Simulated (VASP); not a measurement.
Method: r2SCAN meta-GGA, VASP's PBE PAW potentials (set 64) (plane waves; VASP 6.6.1). For the first row: Run with 400 eV cut-off, 5×5×5 Γ-centred mesh, tetrahedra with Blöchl corrections, potentials Si Os.

| system | energy (eV/atom) |
|---|---|
| SiOs (space group P2_13) | -31.2700 |
| Si (diamond) | -8.7749 |
| Os (hcp) | -53.0030 |

The references are the elements' solids at the same level; no temperature or zero-point terms are added.    Spin-orbit coupling is left out, which shifts such energies by up to tenths of an eV for the heavy elements here.

Q: What is the formation energy per atom of SiOs?

A: The references average (4×(-8.7749) + 4×(-53.0030))/8 = -30.8890 eV, so the formation energy is -31.2700 − (-30.8890) = -0.381 eV/atom.
